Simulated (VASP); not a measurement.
Method: PBE GGA, VASP's PBE PAW potentials (set 64) (plane waves; VASP).

VASP input:

INCAR:
```
SYSTEM = Mg2Ge
LREAL = .False.   ! projection in real space or not
EDIFFG = -0.02   ! ionic stop
ISMEAR = 0   ! Gaussian
GGA = PE   ! PBE
LASPH = .True.
PSTRESS = 50   ! kbar
EDIFF = 1E-6   ! SCF stop (eV)
LMAXMIX = 4
SIGMA = 0.05
LWAVE = .False.
ENCUT = 500   ! plane-wave cut-off (eV)
ALGO = Normal
LCHARG = .False.
NSW = 40   ! most ionic steps
IBRION = 2
PREC = Accurate
NELM = 100   ! most electronic steps
ISIF = 3   ! ions, shape and volume
```

POSCAR:
```
Mg2Ge
1
    0.0000000000     3.2034967181     3.2034967181
    3.2034967181     0.0000000000     3.2034967181
    3.2034967181     3.2034967181     0.0000000000
Mg Ge
2 1
Direct
  0.2500000000   0.2500000000   0.2500000000
  0.7500000000   0.7500000000   0.7500000000
  0.0000000000   0.0000000000   0.0000000000
```

KPOINTS:
```
Automatic mesh
0
Gamma
6 6 6
0 0 0
```

POTCAR, in this order: Mg Ge_d (PBE.64 set). Program: vasp_std.

The resulting files:

### OSZICAR
```
       N       E                     dE             d eps       ncg     rms          rms(c)
DAV:   1     0.809603387441E+02    0.80960E+02   -0.91259E+03   431   0.218E+03
DAV:   2     0.160683438149E+01   -0.79354E+02   -0.76990E+02   421   0.433E+02
DAV:   3    -0.852369503992E+01   -0.10131E+02   -0.99898E+01   506   0.101E+02
DAV:   4    -0.881757244127E+01   -0.29388E+00   -0.29376E+00   501   0.181E+01
DAV:   5    -0.882432831095E+01   -0.67559E-02   -0.67557E-02   522   0.295E+00    0.325E+00
DAV:   6    -0.841788422691E+01    0.40644E+00   -0.58025E-01   516   0.434E+00    0.171E+00
DAV:   7    -0.833508875751E+01    0.82795E-01   -0.29672E-01   496   0.381E+00    0.540E-01
DAV:   8    -0.833600967044E+01   -0.92091E-03   -0.18033E-02   511   0.231E+00    0.128E-01
DAV:   9    -0.833595416190E+01    0.55509E-04   -0.12985E-03   506   0.680E-01    0.288E-02
DAV:  10    -0.833597231548E+01   -0.18154E-04   -0.10122E-04   456   0.108E-01    0.113E-02
DAV:  11    -0.833597913549E+01   -0.68200E-05   -0.19867E-05   446   0.616E-02    0.467E-03
DAV:  12    -0.833597904066E+01    0.94821E-07   -0.34997E-06   501   0.215E-02
   1 F= -.62840503E+01 E0= -.62840069E+01  d E =-.628405E+01
       N       E                     dE             d eps       ncg     rms          rms(c)
DAV:   1    -0.986150377120E+01   -0.15255E+01   -0.19971E+01   511   0.749E+01    0.750E+00
DAV:   2    -0.858134814730E+01    0.12802E+01   -0.24812E+00   491   0.318E+01    0.356E+00
DAV:   3    -0.826382872149E+01    0.31752E+00   -0.29656E-01   506   0.851E+00    0.124E+00
DAV:   4    -0.822213483516E+01    0.41694E-01   -0.25151E-02   476   0.235E+00    0.429E-01
DAV:   5    -0.822177928613E+01    0.35555E-03   -0.69518E-04   511   0.484E-01    0.138E-01
DAV:   6    -0.822176013287E+01    0.19153E-04   -0.78842E-05   466   0.819E-02    0.313E-02
DAV:   7    -0.822176231548E+01   -0.21826E-05   -0.55047E-06   436   0.166E-02    0.797E-03
DAV:   8    -0.822176094525E+01    0.13702E-05   -0.25645E-06   341   0.312E-02    0.235E-03
DAV:   9    -0.822176087275E+01    0.72495E-07   -0.46571E-08   208   0.183E-03
   2 F= -.63623975E+01 E0= -.63621124E+01  d E =-.783472E-01
       N       E                     dE             d eps       ncg     rms          rms(c)
DAV:   1    -0.831350674432E+01   -0.91746E-01   -0.74867E-01   516   0.170E+01    0.130E+00
DAV:   2    -0.827221592541E+01    0.41291E-01   -0.69498E-02   496   0.475E+00    0.656E-01
DAV:   3    -0.826121669491E+01    0.10999E-01   -0.14399E-02   506   0.191E+00    0.199E-01
DAV:   4    -0.825997353105E+01    0.12432E-02   -0.11090E-03   491   0.554E-01    0.707E-02
DAV:   5    -0.825993985824E+01    0.33673E-04   -0.33501E-05   491   0.540E-02    0.258E-02
DAV:   6    -0.825993845005E+01    0.14082E-05   -0.59309E-06   356   0.484E-02    0.476E-03
DAV:   7    -0.825993797619E+01    0.47386E-06   -0.37614E-07   248   0.802E-03
   3 F= -.63667444E+01 E0= -.63665183E+01  d E =-.826940E-01
```

### OUTCAR
```
------------------------ aborting loop because EDIFF is reached ----------------------------------------
  FORCE on cell =-STRESS in cart. coord.  units (eV):
  Direction    XX          YY          ZZ          XY          YZ          ZX
  --------------------------------------------------------------------------------------
  Total        1.9296038      1.9296038      1.9296038     -0.0000000     -0.0000000     -0.0000000
  in kB       50.9616079     50.9616079     50.9616079     -0.0000000     -0.0000000     -0.0000000
  external PRESSURE =       0.9616079 kB  Pullay stress =      50.0000000 kB
  volume of cell :       60.66
      direct lattice vectors                 reciprocal lattice vectors
     0.000000000  3.118663646  3.118663646    -0.160325080  0.160325080  0.160325080
     3.118663646  0.000000000  3.118663646     0.160325080 -0.160325080  0.160325080
     3.118663646  3.118663646  0.000000000     0.160325080  0.160325080 -0.160325080
  FREE ENERGIE OF THE ION-ELECTRON SYSTEM (eV)
  ---------------------------------------------------
  free  energy   TOTEN  =        -8.2599379762 eV

  energy  without entropy=       -8.2594857544  energy(sigma->0) =       -8.25971187
  enthalpy is  TOTEN    =        -6.3667443613 eV   P V=        1.8931936149

 reached required accuracy - stopping structural energy minimisation
```
(Selected blocks of OUTCAR.)

File CONTCAR:
```
Mg2Ge
   1.00000000000000
     0.0000000000000000    3.1186636463688067    3.1186636463688067
     3.1186636463688067    0.0000000000000000    3.1186636463688067
     3.1186636463688067    3.1186636463688067    0.0000000000000000
  Mg              Ge
     2     1
Direct
     0.2500000000000000    0.2500000000000000    0.2500000000000000
     0.7500000000000000    0.7500000000000000    0.7500000000000000
     0.0000000000000000    0.0000000000000000    0.0000000000000000
```

Energy and stress use the plane-wave basis of the starting cell.

The compound is Mg2Ge in the antifluorite structure. This run relaxes it under an external pressure of 5 GPa. Symmetry was kept, so distortions that lower it aren't found.
